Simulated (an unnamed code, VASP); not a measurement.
# Cross-check of Ta4O5 (amorphous TaO1.25) between VASP and the unnamed code, part 2 of 2

Wanted: the spread between two codes on one cell, functional and k mesh. Of the first pair: The structure shown is the start of the unnamed-code relaxation below; VASP solves that cell, so the two are compared at the walk's first step.

VASP 6.6.1 and the unnamed code.

So far: The structure; the unnamed code: relaxation, PBE.

**3. VASP: single point, PBE, start cell, pair 1**

Level of this step: PBE; plane waves and PAW (Ta_pv, O) (VASP).

The same cell, functional, mesh and smearing now go to VASP, with its own data sets.

Lines of VASP's logs that name or quote its potential files are left out.

Contents of INCAR:

```
SYSTEM = Ta4O5
PREC = Accurate
ENCUT = 520
EDIFF = 1E-06
NELM = 120
ISMEAR = -1
SIGMA = 0.1
LREAL = Auto
ALGO = Normal
GGA = PE
NBANDS = 264
LASPH = .TRUE.
LORBIT = 11
LWAVE = .FALSE.
LCHARG = .FALSE.
ISIF = 2
GGA_COMPAT = .FALSE.
EFERMI = MIDGAP
NCORE = 2
```

Contents of POSCAR:

```
Ta4O5
1.0
    9.1365900000      0.0000000000      0.0000000000
    0.0000000000      9.1365900000      0.0000000000
    0.0000000000      0.0000000000      9.1365900000
Ta O
24 30
Direct
    0.6398448436      0.0286430714      0.2796557578
    0.5040830332      0.2461859403      0.7816701855
    0.6537559418      0.2258172907      0.0541230372
    0.3113743749      0.9760424841      0.5611612210
    0.7171712860      0.9447945021      0.5907455626
    0.8149977180      0.7409219413      0.2948583662
    0.5728176486      0.5620368212      0.8639984940
    0.9983812341      0.3438372522      0.9459108924
    0.1680057877      0.7010055174      0.0598144384
    0.9481436729      0.7131982501      0.7976498891
    0.4654143395      0.2780906224      0.3774602997
    0.2852377090      0.1229780476      0.1704465233
    0.2355473979      0.5664257672      0.4171687687
    0.9095078142      0.0728827714      0.4042098857
    0.3353658203      0.8612403533      0.8814776629
    0.0140424382      0.4427691294      0.5694903679
    0.9800155200      0.0405950141      0.7307540341
    0.6469919302      0.5427845619      0.5252068879
    0.0126195878      0.7925714079      0.5211025120
    0.2401005189      0.6098008119      0.7331400446
    0.3627830514      0.3825278359      0.0484316359
    0.5447656073      0.6233616699      0.1539852396
    0.7538808242      0.3629143915      0.3087037943
    0.9011677223      0.9993662844      0.1092749045
    0.0498654312      0.4971001216      0.7907983175
    0.1722415037      0.2293963065      0.0071033066
    0.8428965292      0.3793866202      0.0906684004
    0.2279625112      0.7953952186      0.4414119491
    0.1462471228      0.4872386744      0.0446556100
    0.9739300986      0.7819328655      0.1406432816
    0.3642825168      0.4388508185      0.8192662689
    0.5135832953      0.7528301040      0.9592637954
    0.6078526015      0.8192553239      0.2232671051
    0.0017949804      0.2636869992      0.7259272880
    0.8612184633      0.1535364945      0.9476620928
    0.3789378751      0.7964459388      0.6689147702
    0.5528211291      0.3977085543      0.1864262269
    0.6619318586      0.7515714287      0.4949877361
    0.2653834746      0.9197632815      0.0835432038
    0.0664361649      0.0767354122      0.2289694514
    0.9366185853      0.9041447630      0.8977966616
    0.3329579197      0.6438507145      0.2087102519
    0.0172164889      0.6061014011      0.3735091539
    0.0957687715      0.0283803914      0.5313798693
    0.9368265403      0.2963249965      0.4225646549
    0.8683546049      0.6040875206      0.6071959013
    0.4404487889      0.4943748160      0.4688401253
    0.6278053409      0.0856884242      0.7175653061
    0.3975115442      0.0460675153      0.3514659189
    0.7751250740      0.6060904561      0.8801752076
    0.6254302754      0.4049213109      0.6976891816
    0.3861944117      0.1920300681      0.5772613196
    0.2097062471      0.0027253056      0.7679342074
    0.2773791973      0.3535016894      0.2740628615
```

Contents of KPOINTS:

```
Automatic mesh
0
Gamma
1 1 1
0 0 0
```

Potentials, in the order of the species: Ta_pv and O (PBE family, release 64).

Run with:

```sh
$ mpirun -np 8 vasp_gam
```

Numbers of over 12 decimals in the logs are rounded to 6 here.

Output:

```text
[banner, memory and clock lines left out]
running    8 mpi-ranks, on    1 nodes
[...]
LDA part: xc-table for (Slater+PW92), standard interpolation
 POSCAR, INCAR and KPOINTS ok, starting setup
[...]
entering main loop
       N       E                     dE             d eps       ncg     rms          rms(c)
DAV:   1     0.593376150680E+04    0.59338E+04   -0.27594E+05   528   0.183E+03
DAV:   2     0.519201449500E+02   -0.58818E+04   -0.56830E+04   600   0.560E+02
DAV:   3    -0.583494153753E+03   -0.63541E+03   -0.61950E+03   632   0.170E+02
DAV:   4    -0.607369846174E+03   -0.23876E+02   -0.23252E+02   616   0.318E+01
[...]
DAV:  19    -0.528797299836E+03   -0.48503E-05   -0.24008E-05   616   0.125E-02    0.761E-03
DAV:  20    -0.528797302154E+03   -0.23179E-05   -0.87331E-06   560   0.801E-03    0.553E-03
DAV:  21    -0.528797302451E+03   -0.29652E-06   -0.27707E-06   408   0.465E-03
   1 F= -.52879730E+03 E0= -.52836736E+03  d E =-.859890E+00
```

OUTCAR, selected parts (step 3):

```text
  Total      -23.3686406    -11.5480892     -1.7393134     -3.8003322      1.3748592      7.3601829
  in kB      -49.0898405    -24.2587436     -3.6537262     -7.9832500      2.8881277     15.4613276
  external PRESSURE =     -25.6674368 kB  Pullay stress =       0.0000000 kB

 POSITION                                       TOTAL-FORCE (eV/Angst)
 -----------------------------------------------------------------------------------
      5.84600      0.26170      2.55510        -0.584276     -0.137953     -0.292742
      4.60560      2.24930      7.14180        -0.042054      0.793321      0.168470
      5.97310      2.06320      0.49450        -0.042209      1.127021     -0.466923
      2.84490      8.91770      5.12710        -0.009816     -0.535908      0.376892
      6.55250      8.63220      5.39740        -0.292295      0.139694     -0.936413
      7.44630      6.76950      2.69400         0.473285      0.978739      0.525802
      5.23360      5.13510      7.89400         0.119620     -0.442130      0.660889
      9.12180      3.14150      8.64240         1.093422     -0.214624      0.118942
      1.53500      6.40480      0.54650        -0.185879      0.960929      0.555497
      8.66280      6.51620      7.28780         0.571620     -0.293165      1.000717
      4.25230      2.54080      3.44870        -0.508023     -0.733559      1.096364
      2.60610      1.12360      1.55730         0.460137     -0.633942     -0.214407
      2.15210      5.17520      3.81150         0.710437      0.730422     -0.016301
      8.30980      0.66590      3.69310         0.901646      0.434084      0.886429
[...]
-----------------------------------------------------------------------------------
    total drift:                                0.001631      0.011334      0.029383

  FREE ENERGIE OF THE ION-ELECTRON SYSTEM (eV)
  ---------------------------------------------------
  free  energy   TOTEN  =      -528.7973024505 eV

  energy  without entropy=     -527.9374125578  energy(sigma->0) =     -528.36735750

[... 3 further parts left out ...]
[key lines of the parts left out:]
E-fermi :   5.0336
```

The run ends at a pressure of -2.57 GPa, with forces up to 2.0 eV/Å.

**4. Differences**

Known differences besides the potentials themselves: the data sets hold 492 valence electrons in the unnamed code (on its default PAW (the set named soft_2) files) and 444 in VASP; the cutoff is 420 eV in the unnamed code and 520 eV in VASP (PREC = Accurate, projectors in real space). Total energies have different zeros and are not compared.

Forces on 9 of the 54 atoms, those with the largest forces and the largest differences (eV/Å; atoms numbered as in POSCAR):

```csv
atom,"unnamed code x, y, z","VASP x, y, z"
Ta2,"0.018, 0.792, 0.110","-0.042, 0.793, 0.168"
Ta7,"0.187, -0.407, 0.667","0.120, -0.442, 0.661"
Ta11,"-0.568, -0.718, 1.079","-0.508, -0.734, 1.096"
Ta14,"0.944, 0.459, 0.885","0.902, 0.434, 0.886"
Ta16,"-2.021, -0.299, 0.213","-1.955, -0.335, 0.202"
Ta19,"1.399, -0.623, -0.413","1.363, -0.594, -0.391"
Ta20,"1.329, 0.022, 0.478","1.327, 0.035, 0.454"
Ta23,"1.472, -0.260, 0.401","1.454, -0.249, 0.417"
Ta24,"1.074, -0.702, -0.637","1.013, -0.724, -0.629"
```

The forces differ by 27 meV/Å r.m.s., which is 5.2 % of the r.m.s. force of 0.524 eV/Å (both taken over all components).

**5. The unnamed code: relaxation, PBE**

This run makes the geometry at which the two programs are then compared. The cell compared in this pair holds 727.67 Å³, against 762.70 Å³ for the pair before.

The structure compared here is the end of the unnamed-code relaxation.

This is the run of step 2 again, met here at its other cell.

**6. VASP: single point, PBE, relaxed cell, pair 2**

The same cell, functional, mesh and smearing now go to VASP, with its own data sets.

Edit INCAR of step 3 so:

```diff
@@ -2,3 +2,3 @@
 PREC = Accurate
-ENCUT = 520
+ENCUT = 600
 EDIFF = 1E-06
```

Contents of POSCAR:

```
Ta4O5
1.0
    8.5394940000     -0.2056670000     -0.0312330000
   -0.2056670000      9.0655320000      0.1013900000
   -0.0312330000      0.1013900000      9.4060260000
Ta O
24 30
Direct
    0.6154600000      0.0365800000      0.2902700000
    0.4530600000      0.2229900000      0.7896800000
    0.6216200000      0.2260900000      0.0484300000
    0.3499900000      0.9866200000      0.5782400000
    0.6962100000      0.9346700000      0.5736300000
    0.8132400000      0.7562800000      0.3173600000
    0.5964800000      0.5155300000      0.8544800000
    0.9660800000      0.3580000000      0.9380400000
    0.2211300000      0.7031500000      0.0318400000
    0.9584300000      0.7152200000      0.8227400000
    0.4415900000      0.2917400000      0.3801300000
    0.3017600000      0.1211300000      0.1289900000
    0.2381400000      0.6048300000      0.4271600000
    0.9317100000      0.0551400000      0.4016200000
    0.4405400000      0.9023000000      0.9035300000
    0.9884300000      0.4410700000      0.5737900000
    0.9516600000      0.0456400000      0.7368500000
    0.6563600000      0.5201600000      0.5374200000
    0.0327200000      0.7990600000      0.5496900000
    0.2708900000      0.6300300000      0.7593000000
    0.3324200000      0.4007900000      0.0204100000
    0.5252800000      0.6425800000      0.1297400000
    0.7670400000      0.3273800000      0.3200300000
    0.8860200000      0.9995500000      0.0968400000
    0.0605500000      0.5051000000      0.7815300000
    0.1436500000      0.2331200000      0.9871300000
    0.8383800000      0.3489000000      0.1175300000
    0.2563200000      0.8187000000      0.4599600000
    0.1086600000      0.4974000000      0.0468600000
    0.9034300000      0.7842000000      0.1273800000
    0.3449100000      0.4220300000      0.7939300000
    0.6041800000      0.7383000000      0.9440400000
    0.5919400000      0.8208200000      0.2333400000
    0.9727700000      0.2676500000      0.7145300000
    0.8340500000      0.1447400000      0.9331200000
    0.4111700000      0.8086900000      0.7022900000
    0.5399500000      0.4185200000      0.1642600000
    0.6538400000      0.7355400000      0.4989300000
    0.2755200000      0.9186400000      0.0574200000
    0.0582200000      0.0664400000      0.2119300000
    0.9779100000      0.9116700000      0.9033000000
    0.3184800000      0.6470400000      0.2332700000
    0.0029900000      0.6369400000      0.3790400000
    0.1008300000      0.0335500000      0.5649500000
    0.9653600000      0.2862600000      0.4216200000
    0.8676500000      0.6186100000      0.6243800000
    0.4274000000      0.4964800000      0.4720100000
    0.5670800000      0.0436700000      0.7119000000
    0.3734600000      0.0661300000      0.3326900000
    0.8184100000      0.5412400000      0.9030800000
    0.6125900000      0.3667100000      0.6939300000
    0.3776600000      0.2105800000      0.5655400000
    0.2918100000      0.0450300000      0.7850000000
    0.2753500000      0.3207000000      0.2350200000
```

KPOINTS is that of step 3.

Run with:

```sh
$ mpirun -np 8 vasp_gam
```

Output:

```text
[... set-up lines as in an earlier step ...]
 entering main loop
       N       E                     dE             d eps       ncg     rms          rms(c)
DAV:   1     0.642597318684E+04    0.64260E+04   -0.30028E+05   528   0.206E+03
DAV:   2     0.169432486807E+03   -0.62565E+04   -0.60359E+04   576   0.609E+02
DAV:   3    -0.582757778370E+03   -0.75219E+03   -0.73485E+03   632   0.187E+02
DAV:   4    -0.612707600683E+03   -0.29950E+02   -0.29476E+02   624   0.365E+01
[...]
DAV:  18    -0.535716557496E+03   -0.36165E-05   -0.25495E-05   608   0.118E-02    0.639E-03
DAV:  19    -0.535716558839E+03   -0.13434E-05   -0.57288E-06   512   0.631E-03    0.482E-03
DAV:  20    -0.535716558893E+03   -0.54089E-07   -0.16340E-06   344   0.404E-03
   1 F= -.53571656E+03 E0= -.53551742E+03  d E =-.398280E+00
```

Parts of OUTCAR (step 6):

```text
  Total        1.0531509      2.4997889      1.7608854      0.0380943      0.0928618      0.0790401
  in kB        2.3188028      5.5039764      3.8770759      0.0838751      0.2044609      0.1740287
  external PRESSURE =       3.8999517 kB  Pullay stress =       0.0000000 kB

 POSITION                                       TOTAL-FORCE (eV/Angst)
 -----------------------------------------------------------------------------------
      5.23913      0.23447      2.71477         0.029985      0.027045      0.004445
      3.79838      2.00841      7.43621         0.007749      0.000282      0.037008
      5.26031      1.92669      0.45904        -0.027732     -0.014398     -0.013852
      2.76776      8.93088      5.52804        -0.004555     -0.009427     -0.066252
      5.73513      8.38825      5.46860         0.026007      0.040897     -0.003193
      6.77920      6.72100      3.03638        -0.018581     -0.015777      0.043582
      4.96092      4.63751      8.07090        -0.043008      0.015003      0.010501
      8.14691      3.14188      8.82935        -0.040107     -0.006051     -0.043960
      1.74273      6.33218      0.36387        -0.019470      0.019322     -0.014429
      8.01171      6.37015      7.78130         0.023085      0.002222     -0.018117
      3.69908      2.59250      3.59130         0.090936      0.026882     -0.004988
      2.54794      1.04912      1.21614         0.006719      0.004921     -0.025027
      1.89586      5.47744      4.07176        -0.052612     -0.074422      0.029248
      7.93245      0.34897      3.75414        -0.028888     -0.012504      0.012552
[...]
-----------------------------------------------------------------------------------
    total drift:                                0.007267      0.005000      0.006035

  FREE ENERGIE OF THE ION-ELECTRON SYSTEM (eV)
  ---------------------------------------------------
  free  energy   TOTEN  =      -535.7165588933 eV

  energy  without entropy=     -535.3182786125  energy(sigma->0) =     -535.51741875

[... 1 part as in an earlier step ...]

[... 2 further parts left out ...]
[key lines of the parts left out:]
E-fermi :   5.3479
```

The run ends at a pressure of 0.39 GPa, with forces up to 0.11 eV/Å.

**7. Differences**

What differs besides the data sets and the points named for the pairs above, as far as they apply: the data sets hold 492 valence electrons in the unnamed code (on its default PAW (the set named soft_2) files) and 444 in VASP; the cutoff is 420 eV in the unnamed code and 600 eV in VASP (PREC = Accurate, projectors in real space). Total energies have different zeros and are not compared.

Both answers:

```csv
quantity,unnamed code,VASP,difference
pressure (GPa),0.00,0.39,-0.39
gap on the k mesh (eV),0.326,0.327,-0.001
```

Forces on 7 of the 54 atoms, those with the largest forces and the largest differences (eV/Å; atoms numbered as in POSCAR):

```csv
atom,"unnamed code x, y, z","VASP x, y, z"
Ta11,"0.003, 0.002, 0.003","0.091, 0.027, -0.005"
Ta13,"-0.004, -0.006, 0.002","-0.053, -0.074, 0.029"
Ta23,"-0.009, 0.003, 0.003","-0.082, 0.014, 0.015"
Ta24,"0.013, 0.001, -0.004","-0.084, 0.012, -0.035"
O30,"-0.003, -0.008, 0.008","0.042, -0.077, -0.058"
O40,"-0.008, 0.000, -0.003","0.092, 0.034, 0.038"
O54,"0.000, -0.001, 0.002","-0.059, 0.037, -0.018"
```

The forces differ by 30 meV/Å r.m.s., where the r.m.s. force is 0.005 eV/Å in the unnamed code and 0.030 eV/Å in VASP: the atoms lie near their places of rest in the unnamed code, so a percentage would say little (all taken over all components). A gap on the mesh is an upper bound, since the band edges may lie between its points; neither run holds spin-orbit coupling, which can move the band edges of a compound of Ta.

**8. What came out**

```
r.m.s. force difference (single point, PBE, start cell, pair 1)   : 5.2 % of the r.m.s. force
r.m.s. force difference (single point, PBE, relaxed cell, pair 2) : 30 meV/Å
```

The r.m.s. force difference is 30 meV/Å (single point, PBE, relaxed cell, pair 2), beyond the 12 meV/Å picked in this series as the mark of a large difference. The data sets hold unlike numbers of valence electrons (492 in the unnamed code and 444 in VASP), so part of the differences may come from the potentials. What causes the difference of the single point, PBE, start cell, pair 1 pair stays open here. What causes the difference of the single point, PBE, relaxed cell, pair 2 pair stays open here. How closely two codes agree says nothing of how well the functional describes the real material.

[Lines on the potential files, build, host, timing and source positions are cut from VASP's logs without a mark.]

[Logs are printed without paths, hosts, clocks, repeated set-up lines and the standing remarks that a program may print on its own settings, such as how far it seeks lower states.]

[Hosts, paths, dates, database ids (printed as entryN), source tags and the programs' standing remarks are cut or masked in the printed files.]

[VASP runs that did not converge can be left out without a line of their own.]
